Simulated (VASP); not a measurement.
# Li2CaAl2Si3O11 in VASP: single point with PBE

Aim: the single point of Li2CaAl2Si3O11 with PBE.

Everything below comes from runs of VASP 6.6.1. Logs are shortened: lines on timing, memory, paths and dates and some standing lists are left out, and cuts for length are marked.

### Step 1. The cell of the first run

The cell holds a disordered packing, 38 atoms: a = 8.080 Å, b = 7.954 Å, c = 7.855 Å, α = 90.24°, β = 92.65°, γ = 94.42°.

### Step 2. Single point, PBE

Contents of INCAR:

```
SYSTEM = Li2CaAl2Si3O11
PREC = Accurate
ENCUT = 520
EDIFF = 1E-7
ISMEAR = -1
SIGMA = 0.05
LREAL = Auto
LASPH = .TRUE.
NELM = 60
ALGO = Normal
ISIF = 2
LWAVE = .FALSE.
LCHARG = .TRUE.
GGA = PE
LELF = .TRUE.
LVHAR = .TRUE.
ISYM = 0
NBANDS = 125
```

Contents of KPOINTS:

```
regular mesh
0
G
  2 2 2
  0 0 0
```

Contents of POSCAR:

```
Li2CaAl2Si3O11
1.0
    8.0722231782     -0.3094952697     -0.1844108509
   -0.3094952697      7.9476881558     -0.0204536684
   -0.1844108509     -0.0204536684      7.8529976291
Si Al Ca Li O
6 4 2 4 22
Direct
    0.6813000919      0.7240907429      0.5296286047
    0.7938957048      0.3818586393      0.1379192169
    0.9293317683      0.0300530768      0.4957977172
    0.4431173181      0.7987298055      0.2301117080
    0.2994959778      0.3572110549      0.6612835774
    0.1545295730      0.0055112501      0.8056570402
    0.5022001315      0.9084131648      0.8457154168
    0.9400456774      0.4339430628      0.4912732640
    0.4422283533      0.2117562365      0.3144074314
    0.0867811701      0.1484276315      0.1552099192
    1.0006935344      0.7603811338      0.1687707853
    0.6677922558      0.3155017897      0.7350566729
    0.5874056956      0.6111701600      0.9063293194
    0.6586216936      0.0726912309      0.1122667132
    0.4010426115      0.2838568406      0.9727307693
    0.2506874710      0.4980539139      0.3124208868
    0.9278514454      0.4919908247      0.2740146211
    0.6187689037      0.3146108602      0.2219373830
   -0.0078226717      0.9583394680      0.6788059571
    0.0974807311      0.9839109429      1.0028038639
    0.2043247522      0.2095797024      0.7811747332
    0.6206988270      0.7922736073      0.7086273876
    0.7878836278      0.5582008140      0.5736267271
    0.2709894672      0.2801077467      0.1860618345
    0.2966364756      0.8843914949      0.7665815043
    0.4219396928      0.2745536284      0.5259958813
    0.1547601607      0.4517281133      0.5507959880
    0.7714142987      0.4935276329      0.9700101897
    0.0619475793      0.0310355939      0.3459230699
    0.8866870062      0.2091968393      0.1013500132
    0.5609367232      0.1169791636      0.8969401083
    0.8610761631      0.2184790247      0.5270013716
    0.7947924905      0.8742346993      0.4273160451
    0.2567503838      0.7098717446      0.2134817413
    0.4684479906      0.9977838492      0.2865330771
    0.5352184548      0.6798991671      0.3787784605
    0.5400977196      0.7969033974      0.0472063975
    0.4270017502      0.4566369516      0.7973796024
```

Potentials or basis: VASP PAW PBE potentials, release 64 (Si, Al, Ca_sv, Li_sv, O).

Command:

```sh
> cat potpaw_PBE.64/Si/POTCAR potpaw_PBE.64/Al/POTCAR potpaw_PBE.64/Ca_sv/POTCAR potpaw_PBE.64/Li_sv/POTCAR potpaw_PBE.64/O/POTCAR > POTCAR
> mpirun -np 1 vasp_std > vasp.out
```

OUTCAR:

```text
SYSTEM = Li2CaAl2Si3O11
   PREC = Accurate
   ENCUT = 520
   EDIFF = 1E-7
   ISMEAR = -1
   LREAL = Auto
   LASPH = .TRUE.
   NELM = 60
   ISIF = 2
   GGA = PE
   ISYM = 0

 ion  position               nearest neighbor table
   1  0.681  0.724  0.530-  22 1.62  36 1.65  23 1.66  33 1.68   3 3.05   4 3.06   8 3.25
   2  0.794  0.382  0.138-  28 1.60  18 1.64  30 1.64  17 1.68  14 2.62   8 2.98  10 3.12
   3  0.929  0.030  0.496-  19 1.62  29 1.63  33 1.66  32 1.66   6 2.99   1 3.05  10 3.13   8 3.21

   4  0.443  0.799  0.230-  34 1.61  35 1.64  37 1.67  36 1.69  16 2.84  14 2.87   1 3.06   7 3.19

   5  0.299  0.357  0.661-  38 1.61  26 1.65  27 1.65  21 1.67  15 2.63  12 3.05   8 3.24   9 3.25

   6  0.155  0.006  0.806-  25 1.59  19 1.63  20 1.64  21 1.66   7 2.97   3 2.99  10 3.06
   7  0.502  0.908  0.846-  31 1.73  25 1.74  22 1.78  37 1.84  13 2.55  14 2.68   6 2.97   4 3.19

   8  0.940  0.434  0.491-  17 1.77  27 1.77  23 1.78  32 1.81  16 2.94   2 2.98  12 3.08   3 3.21
                             5 3.24   1 3.25
   9  0.442  0.212  0.314-  35 1.75  26 1.75  18 1.78  24 1.79  14 2.71  15 2.76  16 2.85  10 3.08
                             5 3.25
  10  0.087  0.148  0.155-  30 1.76  24 1.76  20 1.78  29 1.78   6 3.06   9 3.08  11 3.11   2 3.12
                             3 3.13
  11  0.001  0.760  0.169-  34 2.15  20 2.32  17 2.34  29 2.56  10 3.11
  12  0.668  0.316  0.735-  31 2.18  38 2.39  28 2.40  32 2.47  23 2.47  26 2.52  13 2.84   5 3.05
                             8 3.08
  13  0.587  0.611  0.906-  28 1.87  38 1.89  37 1.91  22 2.13   7 2.55  12 2.84
  14  0.659  0.073  0.112-  31 1.88  30 2.07  35 2.16  18 2.16   2 2.62   7 2.68   9 2.71   4 2.87

  15  0.401  0.284  0.973-  38 1.96  24 2.02  31 2.03  21 2.18   5 2.63   9 2.76
  16  0.251  0.498  0.312-  34 1.86  24 2.02  27 2.08   4 2.84   9 2.85   8 2.94
  17  0.928  0.492  0.274-   2 1.68   8 1.77  11 2.34
  18  0.619  0.315  0.222-   2 1.64   9 1.78  14 2.16
  19  0.992  0.958  0.679-   3 1.62   6 1.63
  20  0.097  0.984  0.003-   6 1.64  10 1.78  11 2.32
  21  0.204  0.210  0.781-   6 1.66   5 1.67  15 2.18
  22  0.621  0.792  0.709-   1 1.62   7 1.78  13 2.13
  23  0.788  0.558  0.574-   1 1.66   8 1.78  12 2.47
  24  0.271  0.280  0.186-  10 1.76   9 1.79  16 2.02  15 2.02
  25  0.297  0.884  0.767-   6 1.59   7 1.74
  26  0.422  0.275  0.526-   5 1.65   9 1.75  12 2.52
  27  0.155  0.452  0.551-   5 1.65   8 1.77  16 2.08
  28  0.771  0.494  0.970-   2 1.60  13 1.87  12 2.40
  29  0.062  0.031  0.346-   3 1.63  10 1.78  11 2.56
  30  0.887  0.209  0.101-   2 1.64  10 1.76  14 2.07
  31  0.561  0.117  0.897-   7 1.73  14 1.88  15 2.03  12 2.18
  32  0.861  0.218  0.527-   3 1.66   8 1.81  12 2.47
  33  0.795  0.874  0.427-   3 1.66   1 1.68
  34  0.257  0.710  0.213-   4 1.61  16 1.86  11 2.15
  35  0.468  0.998  0.287-   4 1.64   9 1.75  14 2.16
  36  0.535  0.680  0.379-   1 1.65   4 1.69
  37  0.540  0.797  0.047-   4 1.67   7 1.84  13 1.91
  38  0.427  0.457  0.797-   5 1.61  13 1.89  15 1.96  12 2.39

IMPORTANT INFORMATION: All symmetrisations will be switched off!
NOSYMM: (Re-)initialisation of all symmetry stuff for point group C_1.

----------------------------------------------------------------------------------------

                                     Primitive cell

  volume of cell :     502.7849

  direct lattice vectors                    reciprocal lattice vectors
     8.072223178 -0.309495270 -0.184410851     0.124134119  0.004841509  0.002927634
    -0.309495270  7.947688156 -0.020453668     0.004841509  0.126012426  0.000441900
    -0.184410851 -0.020453668  7.852997629     0.002927634  0.000441900  0.127409809

  length of vectors
     8.080258766  7.953738284  7.855189207     0.124262990  0.126106173  0.127444206

  position of ions in fractional coordinates (direct lattice)
     0.681300092  0.724090743  0.529628605
     0.793895705  0.381858639  0.137919217
     0.929331768  0.030053077  0.495797717
     0.443117318  0.798729806  0.230111708
     0.299495978  0.357211055  0.661283577
     0.154529573  0.005511250  0.805657040
[... 30 lines left out ...]
     0.540097720  0.796903397  0.047206397
     0.427001750  0.456636952  0.797379602

  ion indices of the primitive-cell ions
   primitive index   ion index
                 1           1
                 2           2
                 3           3
                 4           4
                 5           5
                 6           6
[... 30 lines left out ...]
                37          37
                38          38

----------------------------------------------------------------------------------------

 KPOINTS: regular mesh

Automatic generation of k-mesh.
 Grid dimensions read from file:
 generate k-points for:    2    2    2

 Generating k-lattice:

  Cartesian coordinates                     Fractional coordinates (reciprocal lattice)
     0.062067059  0.002420754  0.001463817     0.500000000  0.000000000 -0.000000000
     0.002420754  0.063006213  0.000220950     0.000000000  0.500000000  0.000000000
     0.001463817  0.000220950  0.063704904     0.000000000  0.000000000  0.500000000

  Length of vectors
     0.062131495  0.063053087  0.063722103

  Shift w.r.t. Gamma in fractional coordinates (k-lattice)
     0.000000000  0.000000000  0.000000000

 Subroutine IBZKPT returns following result:
 ===========================================

 Found      8 irreducible k-points:

 Following reciprocal coordinates:
            Coordinates               Weight
  0.000000  0.000000  0.000000      1.000000
  0.500000  0.000000 -0.000000      1.000000
 -0.000000  0.500000 -0.000000      1.000000
  0.500000  0.500000 -0.000000      1.000000
 -0.000000  0.000000  0.500000      1.000000
  0.500000  0.000000  0.500000      1.000000
 -0.000000  0.500000  0.500000      1.000000
  0.500000  0.500000  0.500000      1.000000
   k-points           NKPTS =      8   k-points in BZ     NKDIM =      8   number of bands    NBANDS=    125
   number of dos      NEDOS =    301   number of ions     NIONS =     38
   total plane-waves  NPLWV = 216000
   dimension x,y,z NGX =    60 NGY =   60 NGZ =   60
   dimension x,y,z NGXF=   120 NGYF=  120 NGZF=  120
   ions per type =               6   4   2   4  22
   NGX,Y,Z   is equivalent  to a cutoff of  12.34, 12.54, 12.70 a.u.
   NGXF,Y,Z  is equivalent  to a cutoff of  24.69, 25.08, 25.40 a.u.
 SYSTEM =  Li2CaAl2Si3O11
   PREC   = accura    normal or accurate (medium, high low for compatibility)
   ISTART =      0    job   : 0-new  1-cont  2-samecut
   ICHARG =      2    charge: 1-file 2-atom 10-const
   ISPIN  =      1    spin polarized calculation?
   LNONCOLLINEAR =      F non collinear calculations
   LSORBIT =      F    spin-orbit coupling
   LASPH  =      T    aspherical Exc in radial PAW
   ENCUT  =  520.0 eV  38.22 Ry    6.18 a.u.  15.02 14.79 14.61*2*pi/ulx,y,z
   NELM   =     60;   NELMIN=  2; NELMDL= -5     # of ELM steps
   EDIFF  = 0.1E-06   stopping-criterion for ELM
   LREAL  =      T    real-space projection
   EDIFFG = 0.1E-05   stopping-criterion for IOM
   NSW    =      0    number of steps for IOM
   IBRION =     -1    ionic relax: 0-MD 1-quasi-New 2-CG
   NFREE  =      0    steps in history (QN), initial steepest desc. (CG)
   ISIF   =      2    stress and relaxation
   ISYM   =      0    0-nonsym 1-usesym 2-fastsym
   POTIM  = 0.5000    time-step for ionic-motion
   TEBEG  =    0.0;   TEEND  =   0.0 temperature during run
   PSTRESS=    0.0 pullay stress
   NELECT =     200.0000    total number of electrons
   NUPDOWN=      -1.0000    fix difference up-down
   EMIN   =  10.00;   EMAX   =-10.00  energy-range for DOS
   EFERMI =   0.00;   METHOD = LEGACY
   ISMEAR =    -1;   SIGMA  =   0.05  broadening in eV -4-tet -1-fermi 0-gaus
   EFERMI_NEDOS =   21; number of points for ismear=-14 and -15
   IALGO  =     38    algorithm
   IMIX   =      4    mixing-type and parameters
     AMIX     =   0.40;   BMIX     =  1.00
     AMIX_MAG =   1.60;   BMIX_MAG =  1.00
  volume/ion in A,a.u.               =      13.23        89.29
  Fermi-wavevector in a.u.,A,eV,Ry     =   1.203993  2.275218 19.723006  1.449600
  Thomas-Fermi vector in A             =   2.339731
   LORBIT       =      0    0 simple, 1 ext, 2 COOP (PROOUT), +10 PAW based schemes
   GGA     = PE    functional components
   LHFCALC =     F    Hartree Fock is set to
   AEXX    =    0.0000 exact exchange contribution
   IVDW    =     0    specifies the selected vdW correction
   LEPSILON=     F    determine dielectric tensor
   LRPA    =     F    only Hartree local field effects (RPA)
 non-spin polarized calculation
  energy-cutoff  :      520.00
  volume of cell :      502.78
 maximum number of plane-waves:     13572
   NGX = 31   NGY = 29   NGZ = 29

 number of electron     200.0000034 magnetization

 Free energy of the ion-electron system (eV)
  ---------------------------------------------------
  ext. energy  EPLUGINS =         0.00000000
  ---------------------------------------------------
  free energy    TOTEN  =      -273.25266540 eV

  energy without entropy =     -273.25266540  energy(sigma->0) =     -273.25266540

 E-fermi :   2.5857     XC(G=0):  -8.8908

 val. band max:        1.2566069988   @ k =   0.5000   0.5000  -0.0000
 cond. band min:       5.5706462703   @ k =   0.0000   0.0000   0.0000
 fundamental gap:      4.3140392714
 Fermi energy:         2.5856601712

 k-point     1 :       0.0000    0.0000    0.0000
  band No.  band energies     occupation
      1     -41.7385      2.00000
      2     -41.6428      2.00000
      3     -41.4338      2.00000
      4     -40.8548      2.00000
      5     -37.3458      2.00000
      6     -36.3785      2.00000
[... 104 lines left out ...]
    111       8.5313      0.00000
    112       8.6280      0.00000

 k-point     2 :       0.5000    0.0000   -0.0000
  band No.  band energies     occupation
      1     -41.7385      2.00000
      2     -41.6428      2.00000
      3     -41.4338      2.00000
      4     -40.8548      2.00000
      5     -37.3458      2.00000
      6     -36.3785      2.00000
[... 682 lines left out ...]
 k-point     8 :       0.5000    0.5000    0.5000
  band No.  band energies     occupation
      1     -41.7385      2.00000
      2     -41.6428      2.00000
      3     -41.4338      2.00000
      4     -40.8548      2.00000
      5     -37.3458      2.00000
      6     -36.3785      2.00000
[... 104 lines left out ...]
    111       8.4135      0.00000
    112       8.5341      0.00000
 [bands above 112 left out]

------------------------ aborting loop because EDIFF is reached ----------------------------------------

  FORCE on cell =-STRESS in cart. coord.  units (eV):
  Direction    XX          YY          ZZ          XY          YZ          ZX
  --------------------------------------------------------------------------------------
  -------------------------------------------------------------------------------------
  Total        0.4513602      0.2047267      0.3530664     -0.0026505     -0.1330183     -0.0532775
  in kB        1.4383070      0.6523833      1.1250835     -0.0084462     -0.4238768     -0.1697745
  external PRESSURE =       1.0719246 kB  Pullay stress =       0.0000000 kB

 VOLUME and BASIS-vectors are now :
 -----------------------------------------------------------------------------
  energy-cutoff  :      520.00
  volume of cell :      502.78
      direct lattice vectors                 reciprocal lattice vectors
     8.072223178 -0.309495270 -0.184410851     0.124134119  0.004841509  0.002927634
    -0.309495270  7.947688156 -0.020453668     0.004841509  0.126012426  0.000441900
    -0.184410851 -0.020453668  7.852997629     0.002927634  0.000441900  0.127409809

 POSITION                                       TOTAL-FORCE (eV/Angst)
 -----------------------------------------------------------------------------------
      5.17783      5.53316      4.01872         0.036081     -0.003529     -0.004772
      6.26489      2.78637      0.92887        -0.008338     -0.004535      0.038595
      7.40104     -0.05891      3.72150        -0.028330     -0.002397     -0.001959
      3.28730      6.20621      1.70901         0.054240     -0.013979      0.010132
      2.18510      2.73278      5.13052        -0.053126      0.013520     -0.026256
      1.09712     -0.02050      6.29821        -0.044323      0.008590      0.020048
[... 30 lines left out ...]
      4.10445      6.16542      0.25481         0.008459      0.008137     -0.020861
      3.15848      3.48074      6.17374         0.041322      0.054958      0.055543
 -----------------------------------------------------------------------------------
    total drift:                                0.017975      0.010570      0.002530

  FREE ENERGIE OF THE ION-ELECTRON SYSTEM (eV)
  ---------------------------------------------------
  free  energy   TOTEN  =      -273.2526654032 eV

  energy  without entropy=     -273.2526654032  energy(sigma->0) =     -273.25266540
```

Wall time 15 min (1 thread of Intel Xeon Platinum 8259CL at 2.50GHz (Skylake/Cascade Lake), shared host); peak memory 0.69 GiB.

What came out:

```yaml
Free_energy: -273.2527 eV
Largest_force: 0.104 eV/Å
Band_gap_on_the_k_mesh: 4.31 eV (least direct gap 4.33 eV)
```

Forces on the atoms (eV/Å):
```
Si   0.036 -0.004 -0.005
Si  -0.008 -0.005  0.039
Si  -0.028 -0.002 -0.002
Si   0.054 -0.014  0.010
Si  -0.053  0.014 -0.026
Si  -0.044  0.009  0.020
Al   0.012 -0.057 -0.015
Al   0.011  0.013  0.000
Al   0.008  0.007  0.010
Al  -0.015 -0.024 -0.010
Ca  -0.054  0.002 -0.020
Ca   0.023  0.012 -0.021
Li   0.009 -0.001 -0.009
Li   0.014 -0.024  0.025
Li  -0.007 -0.002  0.005
Li   0.003 -0.014  0.008
O    0.008 -0.020  0.041
O   -0.005 -0.028  0.011
O    0.007 -0.016 -0.005
O    0.007  0.040  0.008
O    0.023 -0.020  0.002
O   -0.034  0.016  0.034
O    0.021 -0.002 -0.032
O    0.006 -0.009  0.008
O    0.043 -0.020  0.010
O   -0.010 -0.010 -0.034
O   -0.011 -0.020  0.003
O   -0.005  0.077 -0.069
O    0.018  0.016 -0.024
O    0.029 -0.022  0.005
O   -0.026  0.001 -0.001
O    0.010  0.025 -0.003
O   -0.014 -0.005  0.017
O   -0.031 -0.008  0.001
O   -0.011  0.037 -0.001
O   -0.035 -0.003 -0.013
O    0.008  0.008 -0.021
O    0.041  0.055  0.056
```

Levels at points of the mesh, in eV from the valence-band top:
```
           k point  band 97  band 98  band 99  band 100  band 101  band 102  band 103  band 104
(0.00, 0.00, 0.00)    -0.35    -0.30    -0.21     -0.01      4.31      6.11      6.17      6.45
(0.50, 0.00, 0.00)    -0.37    -0.34    -0.23      0.00      5.02      5.61      6.19      6.30
(0.00, 0.50, 0.00)    -0.38    -0.28    -0.23     -0.01      5.17      5.28      6.09      6.43
(0.50, 0.50, 0.00)    -0.42    -0.27    -0.22      0.00      5.61      5.69      6.06      6.23
(0.00, 0.00, 0.50)    -0.31    -0.29    -0.22     -0.02      5.14      5.38      6.14      6.31
(0.50, 0.00, 0.50)    -0.35    -0.29    -0.22     -0.02      5.56      5.73      6.11      6.28
(0.00, 0.50, 0.50)    -0.34    -0.29    -0.18     -0.02      5.65      5.78      6.01      6.15
(0.50, 0.50, 0.50)    -0.40    -0.24    -0.18     -0.02      5.87      6.02      6.13      6.32
```

Caveat: the cutoff is under 1.25 times the usual one of these potentials, so pressure, stress and relaxed cells hold a basis-set (Pulay) error.
